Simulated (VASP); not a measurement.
# CsSrBr3 (strained cubic perovskite): a r²SCAN single-point calculation in VASP

INCAR

```
NELM = 120
PREC = Accurate
SIGMA = 0.01
ALGO = Normal
LREAL = .FALSE.
EDIFF = 1E-7
ISMEAR = 0
LASPH = .TRUE.
LWAVE = .FALSE.
IBRION = -1
ENCUT = 520
METAGGA = R2SCAN
ISIF = 2
NSW = 0
LCHARG = .FALSE.
NBANDS = 28
```

KPOINTS

```
KPOINTS created by Atomic Simulation Environment
0
Gamma
4 4 4
0 0 0
```

KPOINTS_OPT

```
special points
4
Reciprocal
0.0000000000 0.0000000000 0.0000000000 1
0.0000000000 0.5000000000 0.0000000000 1
0.5000000000 0.5000000000 0.0000000000 1
0.5000000000 0.5000000000 0.5000000000 1
```

POSCAR

```
Cs Sr Br
 1.0000000000000000
     6.0536296592000003    0.0000000000000000    0.0000000000000000
     0.0000000000000000    6.0536296592000003    0.0000000000000000
     0.0000000000000000    0.0000000000000000    6.0536296592000003
 Cs  Sr  Br
   1   1   3
Cartesian
  0.0000000000000000  0.0000000000000000  0.0000000000000000
  3.0268148296000001  3.0268148296000001  3.0268148296000001
  3.0268148296000001  3.0268148296000001  0.0000000000000000
  3.0268148296000001  0.0000000000000000  3.0268148296000001
  0.0000000000000000  3.0268148296000001  3.0268148296000001
```

VASP ran with the recommended PBE PAW datasets (40 valence electrons in the cell).

Command

```
mpirun -np 1 vasp_std
```

OSZICAR

```
N       E                     dE             d eps       ncg     rms          rms(c)
DAV:   1     0.203886745300E+03    0.20389E+03   -0.17060E+04   560   0.122E+03
DAV:   2    -0.723074298194E+02   -0.27619E+03   -0.26921E+03   756   0.236E+02
DAV:   3    -0.100137333377E+03   -0.27830E+02   -0.27761E+02   792   0.745E+01
DAV:   4    -0.100948753379E+03   -0.81142E+00   -0.80750E+00   960   0.115E+01
DAV:   5    -0.100972517875E+03   -0.23764E-01   -0.23761E-01   780   0.961E-01    0.132E+01
DAV:   6    -0.913095306766E+02    0.96630E+01   -0.28357E+00   976   0.804E+00    0.784E+00
DAV:   7    -0.912163427621E+02    0.93188E-01   -0.96268E-01   716   0.405E+00    0.237E+00
DAV:   8    -0.912309676443E+02   -0.14625E-01   -0.46380E-02   788   0.120E+00    0.769E-01
DAV:   9    -0.912317184107E+02   -0.75077E-03   -0.23703E-02   752   0.684E-01    0.232E-01
DAV:  10    -0.912325469957E+02   -0.82859E-03   -0.12815E-03   836   0.179E-01    0.106E-01
DAV:  11    -0.912332081986E+02   -0.66120E-03   -0.18053E-03   684   0.230E-01    0.595E-02
DAV:  12    -0.912332383506E+02   -0.30152E-04   -0.74579E-05   792   0.439E-02    0.206E-02
DAV:  13    -0.912332425149E+02   -0.41642E-05   -0.10768E-05   808   0.183E-02    0.376E-03
DAV:  14    -0.912332429301E+02   -0.41519E-06   -0.91922E-07   816   0.426E-03    0.193E-03
DAV:  15    -0.912332429722E+02   -0.42142E-07   -0.11201E-07   516   0.242E-03
   1 F= -.91233243E+02 E0= -.91233243E+02  d E =-.549204-108
       N       E                     dE             ncg
DAV:   1     0.339577411052E+03   -0.28949E+04      224
DAV:   2    -0.796547538619E+03   -0.11361E+04      328
DAV:   3    -0.907788724109E+03   -0.11124E+03      316
DAV:   4    -0.910030169981E+03   -0.22414E+01      340
DAV:   5    -0.910119438487E+03   -0.89269E-01      316
DAV:   6    -0.910120407763E+03   -0.96928E-03      332
DAV:   7    -0.910120421587E+03   -0.13824E-04      332
DAV:   8    -0.910120421978E+03   -0.39055E-06      304
DAV:   9    -0.910120421997E+03   -0.18870E-07      260
```

From OUTCAR

```
k-points           NKPTS =     10   k-points in BZ     NKDIM =     10   number of bands    NBANDS=     28

   NELECT =      40.0000    total number of electrons

   dimension x,y,z NGX =    48 NGY =   48 NGZ =   48
   dimension x,y,z NGXF=    96 NGYF=   96 NGZF=   96

  energy-cutoff  :      520.00
  volume of cell :      221.84
      direct lattice vectors                 reciprocal lattice vectors
     6.053629659  0.000000000  0.000000000     0.165190151  0.000000000  0.000000000
     0.000000000  6.053629659  0.000000000     0.000000000  0.165190151  0.000000000
     0.000000000  0.000000000  6.053629659     0.000000000  0.000000000  0.165190151

 k-points in reciprocal lattice and weights: KPOINTS created by Atomic Simulation Env
   0.00000000  0.00000000  0.00000000       0.016
   0.25000000  0.00000000  0.00000000       0.094
   0.50000000  0.00000000  0.00000000       0.047
   0.25000000  0.25000000  0.00000000       0.188
   0.50000000  0.25000000  0.00000000       0.188
   0.50000000  0.50000000  0.00000000       0.047
   0.25000000  0.25000000  0.25000000       0.125
   0.50000000  0.25000000  0.25000000       0.188
   ...

 E-fermi :  -1.5844

 k-point     1 :       0.0000    0.0000    0.0000
  band No.  band energies     occupation
      1     -36.0240      2.00000
      2     -22.2419      2.00000
      3     -17.4560      2.00000
      4     -17.4560      2.00000
      5     -17.4560      2.00000
      6     -14.8482      2.00000
      7     -14.6691      2.00000
      8     -14.6691      2.00000
      9      -8.6490      2.00000
     10      -8.6490      2.00000
     11      -8.6490      2.00000
     12      -2.9447      2.00000
     13      -2.9447      2.00000
     14      -2.9447      2.00000
     15      -2.1618      2.00000
     16      -2.1618      2.00000
     17      -2.1618      2.00000
     18      -1.9646      2.00000
     19      -1.9646      2.00000
     20      -1.9646      2.00000
     21       3.0781      0.00000
     22       3.9731      0.00000
     23       3.9731      0.00000
     24       3.9731      0.00000
     25       4.5112      0.00000
     26       4.5112      0.00000
     27       5.8072      0.00000
     28       5.8089      0.00000

 k-point     2 :       0.2500    0.0000    0.0000
  band No.  band energies     occupation
      1     -36.0239      2.00000
      2     -22.2416      2.00000
      3     -17.5121      2.00000
      4     -17.4557      2.00000
      5     -17.4557      2.00000
      6     -14.8091      2.00000
      7     -14.6684      2.00000
      8     -14.5950      2.00000
      9      -8.6469      2.00000
     10      -8.6460      2.00000
     11      -8.6460      2.00000
     12      -3.1166      2.00000
     13      -2.8968      2.00000
     14      -2.8968      2.00000
     15      -2.3136      2.00000
     16      -2.2517      2.00000
     17      -2.2517      2.00000
     18      -2.2135      2.00000
     19      -2.0222      2.00000
     20      -2.0222      2.00000
     21       3.6613      0.00000
     22       4.0884      0.00000
     23       4.4735      0.00000
     24       4.4735      0.00000
     25       4.8088      0.00000
     26       4.9133      0.00000
     27       5.8145      0.00000
     28       5.8238      0.00000

 k-point     3 :       0.5000    0.0000    0.0000
  band No.  band energies     occupation
      1     -36.0238      2.00000
      2     -22.2413      2.00000
      3     -17.5646      2.00000
      4     -17.4554      2.00000
      5     -17.4554      2.00000
      6     -14.7929      2.00000
      7     -14.6677      2.00000
      8     -14.5001      2.00000
      9      -8.6447      2.00000
     10      -8.6430      2.00000
     11      -8.6430      2.00000
     12      -3.3300      2.00000
     13      -2.8280      2.00000
     14      -2.8280      2.00000
     15      -2.5582      2.00000
     16      -2.3767      2.00000
     17      -2.3767      2.00000
     18      -2.2632      2.00000
     19      -2.0608      2.00000
     20      -2.0608      2.00000
     21       4.2339      0.00000
     22       4.6900      0.00000
     23       4.7067      0.00000
     24       5.2318      0.00000
     25       5.2318      0.00000
     26       5.4373      0.00000
     27       5.8072      0.00000
     28       5.8491      0.00000

 k-point     4 :       0.2500    0.2500    0.0000
  band No.  band energies     occupation
      1     -36.0238      2.00000
      2     -22.2413      2.00000
      3     -17.5121      2.00000
      4     -17.5114      2.00000
      5     -17.4554      2.00000
      6     -14.7617      2.00000
      7     -14.6121      2.00000
      8     -14.5838      2.00000
      9      -8.6533      2.00000
     10      -8.6440      2.00000
     11      -8.6430      2.00000
     12      -3.2535      2.00000
     13      -2.9210      2.00000
     14      -2.8399      2.00000
     15      -2.6668      2.00000
     16      -2.3018      2.00000
     17      -2.2912      2.00000
     18      -2.2051      2.00000
     19      -2.1273      2.00000
     20      -1.9843      2.00000
     21       4.1276      0.00000
     22       4.5487      0.00000
     23       4.5796      0.00000
     24       4.7399      0.00000
     25       5.2135      0.00000
     26       5.3195      0.00000
     27       5.8137      0.00000
     28       6.1980      0.00000

 k-point     5 :       0.5000    0.2500    0.0000
  band No.  band energies     occupation
      1     -36.0238      2.00000
      2     -22.2410      2.00000
      3     -17.5644      2.00000
      4     -17.5115      2.00000
      5     -17.4551      2.00000
      6     -14.7447      2.00000
      7     -14.5994      2.00000
      8     -14.5004      2.00000
      9      -8.6513      2.00000
     10      -8.6505      2.00000
     11      -8.6399      2.00000
     12      -3.4526      2.00000
     13      -2.9220      2.00000
     14      -2.8854      2.00000
     15      -2.7522      2.00000
     16      -2.4033      2.00000
     17      -2.3643      2.00000
     18      -2.2374      2.00000
     19      -2.2073      2.00000
     20      -1.9212      2.00000
     21       4.6727      0.00000
     22       5.0199      0.00000
     23       5.0687      0.00000
     24       5.2173      0.00000
     25       5.4346      0.00000
     26       5.8205      0.00000
     27       6.0226      0.00000
     28       6.2019      0.00000

 k-point     6 :       0.5000    0.5000    0.0000
  band No.  band energies     occupation
      1     -36.0237      2.00000
      2     -22.2408      2.00000
      3     -17.5641      2.00000
      4     -17.5641      2.00000
      5     -17.4548      2.00000
      6     -14.7286      2.00000
      7     -14.5008      2.00000
      8     -14.5008      2.00000
      9      -8.6579      2.00000
     10      -8.6579      2.00000
     11      -8.6369      2.00000
     12      -3.6381      2.00000
     13      -3.0679      2.00000
     14      -2.9944      2.00000
     15      -2.5967      2.00000
     16      -2.4296      2.00000
     17      -2.4296      2.00000
     18      -2.3298      2.00000
     19      -2.3298      2.00000
     20      -1.7491      2.00000
     21       5.2073      0.00000
     22       5.2172      0.00000
     23       5.2172      0.00000
     24       5.7192      0.00000
     25       5.9295      0.00000
     26       6.0573      0.00000
     27       6.1464      0.00000
     28       6.1464      0.00000

 k-point     7 :       0.2500    0.2500    0.2500
  band No.  band energies     occupation
      1     -36.0238      2.00000
      2     -22.2410      2.00000
      3     -17.5122      2.00000
      4     -17.5111      2.00000
      5     -17.5111      2.00000
      6     -14.6759      2.00000
      7     -14.5828      2.00000
      8     -14.5828      2.00000
      9      -8.6557      2.00000
     10      -8.6557      2.00000
     11      -8.6408      2.00000
     12      -3.3822      2.00000
     13      -2.8974      2.00000
     14      -2.8974      2.00000
     15      -2.7134      2.00000
     16      -2.5844      2.00000
     17      -2.5844      2.00000
     18      -2.0134      2.00000
     19      -2.0134      2.00000
     20      -1.9605      2.00000
     21       4.3405      0.00000
     22       4.7789      0.00000
     23       4.7789      0.00000
     24       4.9810      0.00000
     25       5.6406      0.00000
     26       5.6406      0.00000
     27       6.4333      0.00000
     28       6.4379      0.00000

 ...

  Total       -0.9897808     -0.9897808     -0.9897808      0.0000000     -0.0000000     -0.0000000
  in kB       -7.1482886     -7.1482886     -7.1482886      0.0000000     -0.0000000     -0.0000000
  external PRESSURE =      -7.1482886 kB  Pullay stress =       0.0000000 kB

 POSITION                                       TOTAL-FORCE (eV/Angst)
 -----------------------------------------------------------------------------------
      0.00000      0.00000      0.00000         0.000000      0.000000      0.000000
      3.02681      3.02681      3.02681         0.000000      0.000000      0.000000
      3.02681      3.02681      0.00000         0.000000      0.000000      0.000000
      3.02681      0.00000      3.02681         0.000000      0.000000      0.000000
      0.00000      3.02681      3.02681         0.000000      0.000000      0.000000
 -----------------------------------------------------------------------------------
    total drift:                                0.000000     -0.000000     -0.000000

  FREE ENERGIE OF THE ION-ELECTRON SYSTEM (eV)
  ---------------------------------------------------
  free  energy   TOTEN  =       -91.2332429722 eV

  energy  without entropy=      -91.2332429722  energy(sigma->0) =      -91.23324297
```

```yaml
gap_between_bands_v_and_c: 4.82 eV
least_direct_gap: 5.04 eV
pressure: -0.7 GPa
```

Band v is the last that the valence electrons fill when counted band by band, and c is the next.

The run took about 3.4 min on one core of a shared host (Intel Xeon Platinum 8488C) and held 0.42 GiB at most.
